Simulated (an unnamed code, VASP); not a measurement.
# Pd (Pd(110)): VASP beside the unnamed code, part 2 of 2

Aim: how closely do two programs agree when they are given the same cell, functional and k mesh?

VASP 6.6.1 and the unnamed code.

So far: The structure; the unnamed code: band structure, r2SCAN.

## (3) VASP: band structure, r2SCAN

Level of this step: r2SCAN; plane waves and PAW (Pd) (VASP).

The same cell, functional, mesh and smearing now go to VASP, with its own data sets and cutoff.

Lines of VASP's logs that name or quote its potential files are left out.

Contents of INCAR:

```
SYSTEM = Pd
PREC = Normal
ENCUT = 300
EDIFF = 1E-06
NELM = 120
ISMEAR = -1
SIGMA = 0.1
LREAL = .FALSE.
ALGO = Normal
METAGGA = R2SCAN
LASPH = .TRUE.
NBANDS = 54
LORBIT = 11
LWAVE = .FALSE.
LCHARG = .TRUE.
IDIPOL = 3
LDIPOL = .TRUE.
DIPOL = 0.5 0.5 0.5
LVHAR = .TRUE.
LVACPOTAV = .TRUE.
LELF = .TRUE.
NEDOS = 1500
```

Contents of POSCAR:

```
Pd
1.0
    3.8900000000      0.0000000000      0.0000000000
    0.0000000000      2.7506453788      0.0000000000
    0.0000000000      0.0000000000     26.2519361364
Pd
7
Direct
    0.0000000000      0.0000000000      0.3428318564
    0.5000000000      0.5000000000      0.3952212376
    0.0000000000      0.0000000000      0.4476106188
    0.5000000000      0.5000000000      0.5000000000
    0.0000000000      0.0000000000      0.5523893812
    0.5000000000      0.5000000000      0.6047787624
    0.0000000000      0.0000000000      0.6571681436
```

Contents of KPOINTS:

```
Automatic mesh
0
Gamma
11 15 1
0 0 0
```

Contents of KPOINTS_OPT:

```
Line mode
14
Line-mode
Reciprocal
  0.00000000   0.00000000   0.00000000 GAMMA
 -0.50000000   0.00000000   0.00000000 X

 -0.50000000   0.00000000   0.00000000 X
 -0.50000000  -0.50000000   0.00000000 S

 -0.50000000  -0.50000000   0.00000000 S
  0.00000000  -0.50000000   0.00000000 Y

  0.00000000  -0.50000000   0.00000000 Y
  0.00000000   0.00000000   0.00000000 GAMMA

  0.00000000   0.00000000   0.00000000 GAMMA
 -0.50000000  -0.50000000   0.00000000 S
```

PAW data sets: Pd (PBE family, release 64).

Command:

```console
$ mpirun -np 2 vasp_std
```

Numbers of over 12 decimals in the logs are rounded to 6 here.

What it wrote:

```text
[banner, memory and clock lines left out]
running    2 mpi-ranks, on    1 nodes
 distrk:  each k-point on    2 cores,    1 groups
 distr:  one band on    1 cores,    2 groups

 POSCAR found type information on POSCAR Pd
 POSCAR found :  1 types and       7 ions
|                                                                             |
|               ----> ADVICE to this user running VASP <----                  |
|                                                                             |
|     You enforced a specific xc type in the INCAR file but a different       |
|     [... a line on the potential file left out ...]
|     I HOPE YOU KNOW WHAT YOU ARE DOING!                                     |
|                                                                             |

 LDA part: xc-table for (None), standard interpolation
 POSCAR, INCAR and KPOINTS ok, starting setup
 FFT: planning ... GRIDC
 FFT: planning ... GRID_SOFT
 FFT: planning ... GRID
 WAVECAR not read
 entering main loop
       N       E                     dE             d eps       ncg     rms          rms(c)
DAV:   1     0.176712536604E+03    0.17671E+03   -0.24363E+04  5488   0.733E+02
DAV:   2    -0.169437087761E+03   -0.34615E+03   -0.32649E+03  5848   0.211E+02
DAV:   3    -0.180491785775E+03   -0.11055E+02   -0.10765E+02  5938   0.381E+01
DAV:   4    -0.180712628486E+03   -0.22084E+00   -0.22076E+00  7338   0.510E+00
DAV:   5    -0.180715399941E+03   -0.27715E-02   -0.27714E-02  6836   0.526E-01    0.204E+01
DAV:   6    -0.159184617600E+03    0.21531E+02   -0.22486E+01  5592   0.260E+01    0.116E+01
DAV:   7    -0.160809407382E+03   -0.16248E+01   -0.98359E+00  5776   0.233E+01    0.124E+01
DAV:   8    -0.159538767371E+03    0.12706E+01   -0.10982E+01  5582   0.302E+01    0.101E+01
DAV:   9    -0.158573095853E+03    0.96567E+00   -0.15158E+00  5760   0.121E+01    0.376E+00
DAV:  10    -0.158545282601E+03    0.27813E-01   -0.76919E-01  5818   0.588E+00    0.192E+00
DAV:  11    -0.158496888552E+03    0.48394E-01   -0.12903E-01  5422   0.279E+00    0.812E-01
DAV:  12    -0.158498852369E+03   -0.19638E-02   -0.15869E-02  5514   0.852E-01    0.789E-01
DAV:  13    -0.158504385012E+03   -0.55326E-02   -0.17313E-02  5656   0.120E+00    0.854E-01
DAV:  14    -0.158498141923E+03    0.62431E-02   -0.22658E-02  5604   0.125E+00    0.201E-01
[...]
DAV:  39    -0.158501812973E+03   -0.75788E-05   -0.12233E-06  4006   0.787E-03    0.234E-03
DAV:  40    -0.158501795442E+03    0.17532E-04   -0.16999E-06  4216   0.897E-03    0.231E-03
DAV:  41    -0.158501811992E+03   -0.16550E-04   -0.16961E-06  4272   0.941E-03    0.234E-03
DAV:  42    -0.158501806128E+03    0.58637E-05   -0.12391E-06  3944   0.790E-03    0.232E-03
DAV:  43    -0.158501801985E+03    0.41429E-05   -0.55201E-07  3752   0.450E-03    0.233E-03
DAV:  44    -0.158501805453E+03   -0.34680E-05   -0.64079E-07  3656   0.568E-03    0.234E-03
DAV:  45    -0.158501803675E+03    0.17782E-05   -0.87694E-07  3736   0.672E-03    0.234E-03
DAV:  46    -0.158501803727E+03   -0.52423E-07   -0.79097E-07  3648   0.653E-03
|                                                                             |
|           W    W    AA    RRRRR   N    N  II  N    N   GGGG   !!!           |
|           W    W   A  A   R    R  NN   N  II  NN   N  G    G  !!!           |
|           W    W  A    A  R    R  N N  N  II  N N  N  G       !!!           |
|           W WW W  AAAAAA  RRRRR   N  N N  II  N  N N  G  GGG   !            |
|           WW  WW  A    A  R   R   N   NN  II  N   NN  G    G                |
|           W    W  A    A  R    R  N    N  II  N    N   GGGG   !!!           |
|                                                                             |
|     Did not find any points to average over, which means that no vacuum     |
|     field-free region was found. Please increase the size of  your cell     |
|     in the dimension of the dipole correction to obtain accurate            |
|     workfunction values.                                                    |
|                                                                             |

   1 F= -.15850180E+03 E0= -.15827365E+03  d E =-.456303E+00
 Start KPOINTS_OPT (optional k-point list driver)
k-point batch [1-48\70]
       N       E                     dE             ncg
DAV:   1     0.100276284460E+05   -0.63123E+05     5456
DAV:   2    -0.591527041745E+04   -0.15943E+05     5846
DAV:   3    -0.643880404169E+04   -0.52353E+03     5858
DAV:   4    -0.644816498218E+04   -0.93609E+01     7322
DAV:   5    -0.644826849695E+04   -0.10351E+00     6992
DAV:   6    -0.644827151609E+04   -0.30191E-02     7278
DAV:   7    -0.644827155776E+04   -0.41666E-04     6574
DAV:   8    -0.644827155921E+04   -0.14454E-05     3974
DAV:   9    -0.644827155945E+04   -0.24190E-06     3494
k-point batch [49-70\70]
       N       E                     dE             ncg
DAV:   1     0.599207137635E+05   -0.14907E+05     2464
DAV:   2     0.524094246893E+05   -0.75113E+04     2724
DAV:   3     0.521896389335E+05   -0.21979E+03     2706
DAV:   4     0.521858193136E+05   -0.38196E+01     3432
DAV:   5     0.521857811143E+05   -0.38199E-01     3120
DAV:   6     0.521857792832E+05   -0.18311E-02     3478
DAV:   7     0.521857792645E+05   -0.18660E-04     2876
DAV:   8     0.521857792636E+05   -0.95797E-06     1830
```

OUTCAR, selected parts (step 3):

```text
ion  position               nearest neighbor table
   1  0.000  0.000  0.343-   2 2.75   2 2.75   2 2.75   2 2.75   3 2.75
   2  0.500  0.500  0.395-   1 2.75   3 2.75   1 2.75   3 2.75   1 2.75   3 2.75   1 2.75   3 2.75
                             4 2.75
   3  0.000  0.000  0.448-   2 2.75   4 2.75   2 2.75   4 2.75   2 2.75   4 2.75   2 2.75   4 2.75
                             1 2.75   5 2.75
   4  0.500  0.500  0.500-   3 2.75   5 2.75   3 2.75   5 2.75   3 2.75   5 2.75   3 2.75   5 2.75
                             2 2.75   6 2.75
   5  0.000  0.000  0.552-   4 2.75   6 2.75   4 2.75   6 2.75   4 2.75   6 2.75   4 2.75   6 2.75
                             3 2.75   7 2.75
   6  0.500  0.500  0.605-   5 2.75   7 2.75   5 2.75   7 2.75   5 2.75   7 2.75   5 2.75   7 2.75
                             4 2.75
   7  0.000  0.000  0.657-   6 2.75   6 2.75   6 2.75   6 2.75   5 2.75

  LATTYP: Found a simple orthorhombic cell.
 ALAT       =     2.7506453788
 B/A-ratio  =     1.4142135624
 C/A-ratio  =     9.5439187977

 Subroutine GETGRP returns: Found  8 space group operations
 (whereof  8 operations were pure point group operations)

The static configuration has the point symmetry D_2h.

 Found     48 irreducible k-points:

   k-points           NKPTS =     48   k-points in BZ     NKDIM =     48   number of bands    NBANDS=     54

   dimension x,y,z NGX =    16 NGY =   12 NGZ =  112
   dimension x,y,z NGXF=    32 NGYF=   24 NGZF=  224

   ENCUT  =  300.0 eV  22.05 Ry    4.70 a.u.   5.49  3.88 37.07*2*pi/ulx,y,z

   NELECT =      70.0000    total number of electrons

 k-points in reciprocal lattice and weights: Automatic mesh
   0.00000000  0.00000000  0.00000000       0.006
   0.09090909  0.00000000  0.00000000       0.012
   0.18181818  0.00000000  0.00000000       0.012
   0.27272727  0.00000000  0.00000000       0.012
   0.36363636  0.00000000  0.00000000       0.012
   0.45454545  0.00000000  0.00000000       0.012
   0.00000000  0.06666667  0.00000000       0.012
   0.09090909  0.06666667  0.00000000       0.024
   0.18181818  0.06666667  0.00000000       0.024
[...]
0.36363636  0.46666667  0.00000000       0.024
   0.45454545  0.46666667  0.00000000       0.024

 dipolmoment           0.000000      0.000000     -0.000000 electrons x Angstroem

 average (electrostatic) potential at core
       1 -83.9837       2 -84.5465       3 -84.6952       4 -84.5960       5 -84.6952
       6 -84.5465       7 -83.9837

 E-fermi :   0.4725

 k-point     1 :       0.0000    0.0000    0.0000
  band No.  band energies     occupation
    ...
     33       0.0625      1.96738
     34       0.1034      1.95133
     35       0.2981      1.70243
     36       0.3587      1.51463
     37       0.5310      0.71530
     38       0.7258      0.14708
     39       1.2102      0.00125
     40       2.9262      0.00000
     41       4.7670      0.00000
     42       5.0530      0.00000
    ...

 k-point     2 :       0.0909    0.0000    0.0000
  band No.  band energies     occupation
    ...
     33       0.1080      1.94910
     34       0.1940      1.88369
     35       0.2648      1.77734
     36       0.2775      1.75093
     37       0.5551      0.60905
     38       0.6719      0.23963
     39       1.2284      0.00104
     40       2.9530      0.00000
     41       4.5172      0.00000
     42       4.8052      0.00000
    ...

 k-point     3 :       0.1818    0.0000    0.0000
  band No.  band energies     occupation
    ...
     34       0.1065      1.94982
     35       0.2289      1.83902
     36       0.3521      1.53845
     37       0.5394      0.67741
     38       0.5751      0.52767
     39       1.2894      0.00057
     40       3.0354      0.00000
     41       3.3298      0.00000
     42       4.8321      0.00000
     43       5.1632      0.00000
    ...

  Total       -1.5372562     -1.9329470      0.3966522      0.0000000      0.0000000      0.0000000
  in kB       -8.7682172    -11.0251623      2.2624288      0.0000000      0.0000000      0.0000000
  external PRESSURE =      -5.8436502 kB  Pullay stress =       0.0000000 kB

  energy-cutoff  :      300.00
  volume of cell :      280.90
      direct lattice vectors                 reciprocal lattice vectors
     3.890000000  0.000000000  0.000000000     0.257069409  0.000000000  0.000000000
     0.000000000  2.750645379  0.000000000     0.000000000  0.363551044  0.000000000
     0.000000000  0.000000000 26.251936136     0.000000000  0.000000000  0.038092428

 POSITION                                       TOTAL-FORCE (eV/Angst)
 -----------------------------------------------------------------------------------
      0.00000      0.00000      9.00000        -0.000000      0.000000      0.316068
      1.94500      1.37532     10.37532         0.000000     -0.000000     -0.519398
      0.00000      0.00000     11.75065        -0.000000     -0.000000     -0.083008
      1.94500      1.37532     13.12597         0.000000     -0.000000      0.000000
      0.00000      0.00000     14.50129         0.000000     -0.000000      0.083008
      1.94500      1.37532     15.87661         0.000000      0.000000      0.519398
      0.00000      0.00000     17.25194        -0.000000     -0.000000     -0.316068
 -----------------------------------------------------------------------------------
    total drift:                               -0.000000      0.000000      0.000000

  FREE ENERGIE OF THE ION-ELECTRON SYSTEM (eV)
  ---------------------------------------------------
  free  energy   TOTEN  =      -158.5018037271 eV

  energy  without entropy=     -158.0455006815  energy(sigma->0) =     -158.27365220

 vacuum level on the upper side and lower side of the slab         5.279         5.279

 total charge
# of ion       s       p       d       tot
------------------------------------------
    1        0.446   0.256   8.553   9.255
    2        0.508   0.432   8.469   9.410
    3        0.516   0.466   8.476   9.458
    4        0.516   0.459   8.499   9.474
    5        0.516   0.466   8.476   9.458
    6        0.508   0.432   8.469   9.410
    7        0.446   0.256   8.553   9.255
--------------------------------------------------
tot          3.457   2.768  59.495  65.720

[... 3 further parts left out ...]
```

## (4) Comparison

Known differences besides the PAW data sets themselves: VASP keeps PBE cores, the unnamed code makes them for the functional; the data sets hold 126 valence electrons in the unnamed code (default PAW (the set named soft_2) files) and 70 in VASP; the cutoff is 500 eV in the unnamed code and 300 eV in VASP (PREC = Normal). Total energies have different zeros and are not compared.

Both answers:

```tsv
quantity	unnamed code	VASP	difference
work function, lower of the two faces (eV)	4.83	4.81	+0.02
work function, higher of the two faces (eV)	4.83	4.81	+0.02
```

Forces (eV/Å; atoms numbered as in POSCAR):

```tsv
atom	unnamed code x, y, z	VASP x, y, z
Pd1	0.000, 0.000, 0.343	0.000, 0.000, 0.316
Pd2	0.000, 0.000, -0.488	0.000, 0.000, -0.519
Pd3	0.000, 0.000, -0.084	0.000, 0.000, -0.083
Pd4	0.000, 0.000, 0.000	0.000, 0.000, 0.000
Pd5	0.000, 0.000, 0.083	0.000, 0.000, 0.083
Pd6	0.000, 0.000, 0.488	0.000, 0.000, 0.519
Pd7	0.000, 0.000, -0.343	0.000, 0.000, -0.316
```

The forces differ by 13 meV/Å r.m.s., which is 6.7 % of the r.m.s. force of 0.19 eV/Å (both taken over all components). Levels from 3 eV below to 2 eV above the Fermi level differ by 12 meV r.m.s. and 66 meV at most; each VASP level is matched to the nearest of the unnamed code, which flatters the figure a little.

## (5) Further runs

The difference is large enough to ask for its cause, so further runs change the set-up of one program at a time, as the table lists.

```tsv
run	r.m.s. force difference (meV/Å)
as above	13
cores kept as stored, as VASP does	13
The unnamed code's larger PAW set (cutoff 720 eV)	11
norm-conserving potentials (cutoff 1116 eV)	11
```

Wall times of the further runs, in the table's order: the unnamed code 1.9 min, the unnamed code 2.7 min and the unnamed code 5 min, on 4 threads of Arm Neoverse V1, shared host.

## (6) Results

| Property | Result |
| --- | --- |
| r.m.s. force difference (band structure, r2SCAN) | 13 meV/Å |

The r.m.s. force difference is 13 meV/Å (band structure, r2SCAN), beyond the 12 meV/Å picked in this series as the mark of a large difference. For band structure, r2SCAN: no further run halves the r.m.s. force difference; only the unnamed code's side was varied, and the unnamed code's runs with other potentials lie closer to each other than to VASP, which for this quantity points to VASP's side; this was not tested here. How closely two codes agree says nothing of how well the functional describes the real material.

[Lines on the potential files, build, host, timing and source positions are cut from VASP's logs without a mark.]

[Logs are printed without paths, hosts, clocks, repeated set-up lines and the standing remarks that a program may print on its own settings, such as how far it seeks lower states.]

[Hosts, paths, dates, database ids (printed as entryN), source tags and the programs' standing remarks are cut or masked in the printed files.]
